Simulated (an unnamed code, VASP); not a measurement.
# SnS2 in two plane-wave programs, part 3 of 3

Aim: how closely do two programs agree when they are given the same cell, functional and k mesh? Of the first pair: The structure shown is the end of the unnamed-code relaxation below.

VASP 6.6.1 and the unnamed code.

So far. Step 3 (VASP: single point, PBE with D3(BJ), relaxed cell, pair …): The run ends at a pressure of -0.04 GPa, with forces up to 0.0062 eV/Å. Step 6 (VASP: single point, PBE with D3(BJ), start cell, pair 2): The run ends at a pressure of 0.32 GPa, with forces up to 0.20 eV/Å.

## 8. The unnamed code: relaxation, PBE with D3(BJ)

Level of this step: the unnamed code beside VASP: Kohn-Sham DFT, plane waves, PBE with D3(BJ) (unnamed code).

The two programs are compared at the cell with which this relaxation starts, whose forces are those of its first step. This pair takes another cell of the material, with 9 atoms against 6 for the pair before.

The structure compared here is the start of the unnamed-code relaxation; VASP solves that cell, so the two are compared at the walk's first step.

Input file input.yaml:

```yaml
crystal:
  lattice:
    - [3.65, 0.0, 0.0]
    - [-1.825, 3.16099, 0.0]
    - [0.0, 0.0, 30.74]
  atoms:
    - { symbol: Sn, position: [0.0, 0.0, 0.308068] }
    - { symbol: S, position: [0.333333, 0.666667, 0.355888] }
    - { symbol: S, position: [0.666667, 0.333333, 0.260247] }
    - { symbol: Sn, position: [0.0, 0.0, 0.5] }
    - { symbol: S, position: [0.333333, 0.666667, 0.54782] }
    - { symbol: S, position: [0.666667, 0.333333, 0.45218] }
    - { symbol: Sn, position: [0.0, 0.0, 0.691932] }
    - { symbol: S, position: [0.333333, 0.666667, 0.739753] }
    - { symbol: S, position: [0.666667, 0.333333, 0.644112] }
  periodic: [true, true, false]
kpoints:
  mp_grid: { grid: [9, 9, 1] }
hamiltonian:
  xc: pbe
  dispersion: d3bj
  pseudopotentials: { kind: paw, paw: { folder: soft_1 } }
scf:
  occupations: { method: gaussian, width: 0.02 }
output:
  forces: true
  stress: true
  eigenvalues: true
relax:
  adjacent_minimum: "off"
  f_tol: 0.004
  max_steps: 80
  cell: { stress_2d_tol: 0.01 }
```

The run is started by

```bash
> dft run input.yaml --threads 8 --pin off --max-ram 20480MiB --backend cpu --events-out ev --progress --plain --runs-dir out
```

Numbers of over 12 decimals in the logs are rounded to 6 here.

Output:

```text
[...]
SCF iter   2: F=—  HF=-23491.185668 eV  |F-HF|=—  |Δ(HF+E_count)|=   2.45e-5  Δρ=4.14e-5  dr2=1.39e-5  ethr=3.46e-8  ⟨swp⟩=2.5  Hψ=868  notcnv=0
[...]
SCF iter   7: F=-23491.185699 eV  HF=-23491.185699 eV  |F-HF|=3.42e-10  |Δ(HF+E_count)|=   1.56e-9  Δρ=1.53e-7  dr2=1.95e-10  ethr=4.02e-12  ⟨swp⟩=13.2  Hψ=3242  notcnv=0
[...]
- { symbol: S, position: [0.333333, 0.666667, 0.207124] }
    - { symbol: S, position: [0.666667, 0.333333, 0.151524] }
    - { symbol: Sn, position: [0, 0, 0.288476] }
    - { symbol: S, position: [0.333333, 0.666667, 0.316236] }
    - { symbol: S, position: [0.666667, 0.333333, 0.260715] }
    - { symbol: Sn, position: [-3.006497436478022e-18, 0, 0.397605] }
    - { symbol: S, position: [0.333333, 0.666667, 0.425427] }
    - { symbol: S, position: [0.666667, 0.333333, 0.369828] }
[key lines of the parts left out:]
SCF converged after 8 iterations
Free energy (F): -23491.185859 eV
Fermi energy:    -5.935002 eV
P = ½ c Tr σ = -0.0014 N/m
```

It took 23 s on 8 threads of Arm Neoverse V2, shared host; peak memory 1.7 GiB.

## 9. VASP: single point, PBE with D3(BJ), start cell, pair 3

The same cell, functional, mesh and smearing now go to VASP, with its own data sets.

Input file INCAR:

```
SYSTEM = SnS2
PREC = Accurate
ENCUT = 400
EDIFF = 1E-06
NELM = 120
ISMEAR = 0
SIGMA = 0.02
LREAL = .FALSE.
ALGO = Normal
GGA = PE
IVDW = 12
NBANDS = 48
LORBIT = 11
LWAVE = .FALSE.
LCHARG = .FALSE.
ISIF = 2
LDIPOL = .TRUE.
IDIPOL = 3
DIPOL = 0.5 0.5 0.288
LVHAR = .TRUE.
LASPH = .TRUE.
GGA_COMPAT = .FALSE.
EFERMI = MIDGAP
NELMDL = -8
KPAR = 2
```

Input file POSCAR:

```
SnS2
1.0
    3.6499980000      0.0000000000      0.0000000000
   -1.8249990000      3.1609910000      0.0000000000
    0.0000000000      0.0000000000     53.2800290000
Sn S
3 6
Direct
    0.0000000000      0.0000000000      0.1777403312
    0.0000000000      0.0000000000      0.2884758190
    0.0000000000      0.0000000000      0.3992113067
    0.3333334388      0.6666668776      0.2053301623
    0.6666667194      0.3333334388      0.1501499370
    0.3333334388      0.6666668776      0.3160656500
    0.6666667194      0.3333334388      0.2608859879
    0.3333334388      0.6666668776      0.4268017009
    0.6666667194      0.3333334388      0.3716214757
```

Input file KPOINTS:

```
Automatic mesh
0
Gamma
9 9 1
0 0 0
```

The projector-augmented-wave data sets are Sn_d and S (PBE family, release 64).

The run is started by

```bash
> mpirun -np 2 vasp_std
```

Output:

```text
[banner, memory and clock lines left out]
running    2 mpi-ranks, on    1 nodes
[...]
LDA part: xc-table for (Slater+PW92), standard interpolation
 [... a notice as in an earlier step ...]

 POSCAR, INCAR and KPOINTS ok, starting setup
[...]
entering main loop
       N       E                     dE             d eps       ncg     rms          rms(c)
DAV:   1     0.645957612479E+03    0.64596E+03   -0.30271E+04  1376   0.118E+03
DAV:   2     0.485531491392E+02   -0.59740E+03   -0.58306E+03  1408   0.299E+02
DAV:   3    -0.370405928197E+02   -0.85594E+02   -0.84984E+02  1400   0.139E+02
DAV:   4    -0.409255271649E+02   -0.38849E+01   -0.38635E+01  1560   0.336E+01
[...]
DAV:  23    -0.394994437430E+02   -0.21931E-05   -0.43925E-08   856   0.106E-03    0.148E-03
DAV:  24    -0.394994487427E+02   -0.49996E-05   -0.11057E-07   888   0.849E-04    0.653E-04
DAV:  25    -0.394994496295E+02   -0.88677E-06   -0.29565E-08   872   0.822E-04
   1 F= -.42145336E+02 E0= -.42145336E+02  d E =0.000000E+00
```

OUTCAR, selected parts (step 9):

```text
 Edisp (eV)   -2.64589

  Total       1.39095     1.39095     1.29412     0.00000     0.00000     0.00000
  in kB       3.62528     3.62528     3.37292     0.00000     0.00000     0.00000
  external pressure =        3.54 kB  Pullay stress =        0.00 kB

 POSITION                                       TOTAL-FORCE (eV/Angst)
 -----------------------------------------------------------------------------------
      0.00000      0.00000      9.47001         0.000000      0.000000      0.029257
      0.00000      0.00000     15.37000        -0.000000      0.000000     -0.000000
      0.00000      0.00000     21.26999         0.000000     -0.000000     -0.029257
     -0.00000      2.10733     10.94000        -0.000000      0.000000      0.197657
      1.82500      1.05366      7.99999        -0.000000     -0.000000     -0.198493
     -0.00000      2.10733     16.83999         0.000000      0.000000      0.186597
      1.82500      1.05366     13.90001        -0.000000     -0.000000     -0.186597
     -0.00000      2.10733     22.74001         0.000000      0.000000      0.198493
      1.82500      1.05366     19.80000         0.000000      0.000000     -0.197657
 -----------------------------------------------------------------------------------
    total drift:                                0.000000     -0.001527     -0.000061

  FREE ENERGIE OF THE ION-ELECTRON SYSTEM (eV)
  ---------------------------------------------------
  free  energy   TOTEN  =       -42.1453364288 eV

  energy  without entropy=      -42.1453364288  energy(sigma->0) =      -42.14533643

[... 1 part as in an earlier step ...]

[... 2 further parts left out ...]
[key lines of the parts left out:]
E-fermi :  -2.1842
```

The run ends at a pressure of 0.35 GPa, with forces up to 0.20 eV/Å.

## 10. Side by side

Forces (eV/Å; atoms numbered as in POSCAR):

| atom | unnamed code x, y, z | VASP x, y, z |
| --- | --- | --- |
| Sn1 | 0.000, 0.000, 0.029 | 0.000, 0.000, 0.029 |
| Sn2 | 0.000, 0.000, 0.000 | 0.000, 0.000, 0.000 |
| Sn3 | 0.000, 0.000, -0.029 | 0.000, 0.000, -0.029 |
| S4 | 0.000, 0.000, 0.203 | 0.000, 0.000, 0.198 |
| S5 | 0.000, 0.000, -0.204 | 0.000, 0.000, -0.198 |
| S6 | 0.000, 0.000, 0.193 | 0.000, 0.000, 0.187 |
| S7 | 0.000, 0.000, -0.193 | 0.000, 0.000, -0.187 |
| S8 | 0.000, 0.000, 0.204 | 0.000, 0.000, 0.198 |
| S9 | 0.000, 0.000, -0.203 | 0.000, 0.000, -0.198 |

The forces differ by 2.6 meV/Å r.m.s., which is 2.8 % of the r.m.s. force of 0.092 eV/Å (both taken over all components). Where the cell holds vacuum, a pressure given here is an average over it and none of the material.

## 11. What came out

```yaml
difference_in_gap_on_the_k_mesh_single_point_pbe_with_d3_bj_relaxed_cell_pair_1: -0.0075 eV
r_m_s_force_difference_single_point_pbe_with_d3_bj_start_cell_pair_2: 2.6 meV/Å
r_m_s_force_difference_single_point_pbe_with_d3_bj_start_cell_pair_3: 2.6 meV/Å
```

What this shows: The r.m.s. force difference is 2.6 meV/Å (single point, PBE with D3(BJ), start cell, pair 2), within the 12 meV/Å picked in this series as the mark of a large difference. 3 further pairs of this series are not shown here. Such differences can come from data sets, numerical settings and the points named under the comparisons, not from the functional's error against experiment.

[Lines on the potential files, build, host, timing and source positions are cut from VASP's logs without a mark.]

[Logs are printed without paths, hosts, clocks, repeated set-up lines and the standing remarks that a program may print on its own settings, such as how far it seeks lower states.]

[Hosts, paths, dates, database ids (printed as entryN), source tags and the programs' standing remarks are cut or masked in the printed files.]

[VASP runs that did not converge can be left out without a line of their own.]
